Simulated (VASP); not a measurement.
A 71-atom supercell of AlN (wurtzite) holds O on the N site with a neighbouring Al vacancy in charge state +1. It is relaxed twice with PBE, with the total moment held at 1 and at 3 μB, and the energies are then computed with HSE06 at these fixed geometries. These are HSE06 screened hybrid, VASP's PBE PAW potentials (set 64) (plane waves; VASP) values and carry that method's errors. Numerical set-up: PREC = Normal, LREAL = Auto, ISYM = 0, NELECT = 285.0, EDIFF = 1E-5, 400 eV cut-off, 1×1×1 Γ-centred mesh, Gaussian smearing of 0.050 eV, potentials Al N O.

The cell is charged, with a uniform compensating background. The supercell is sampled at Γ alone, which is coarse: total energies, pressure and levels can be off, energies of defects by several tenths of an eV.

Which spin state lies lower, and by how much?

The state with 1 μB lies lower, by 0.03 eV. That is within the error of the method. The defect holds three holes. At 3 μB their spins are parallel, and at 1 μB one is flipped against the other two, which makes this a broken-symmetry state and not a pure doublet.

The cell is a supercell with a defect, built from AlN (wurtzite). The atoms' positions come from PBE relaxations and were not relaxed again with HSE06.
